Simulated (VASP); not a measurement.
Consider the following.

```
TiSe2
1.0
    1.76815    -3.06252     0.00000
    1.76815     3.06252     0.00000
    0.00000     0.00000     6.46037
Ti Se
1 2
Direct
  0.00000   0.00000   0.00000
  0.33333   0.66667   0.23707
  0.66667   0.33333   0.76293
```

Method: MS2 meta-GGA, VASP's PBE PAW potentials (set 64) (plane waves; VASP). Run with 520 eV cut-off, 11×11×6 Γ-centred mesh, tetrahedra with Blöchl corrections, potentials Ti_sv Se.

The cores are frozen, which limits the accuracy of field gradients.

**Question.** Give the principal components of the electric field gradient (V/Å²) and the asymmetry η at each nucleus.

**Answer.** 
```tsv
atom	Vxx	Vyy	Vzz	η
Ti1	11.4	11.4	-22.9	0.00
Se2	22.2	22.2	-44.4	0.00
Se3	22.2	22.2	-44.4	0.00
```

The compound is TiSe2 in the 1T layered structure. It was relaxed first, which changed the volume by +7 %.
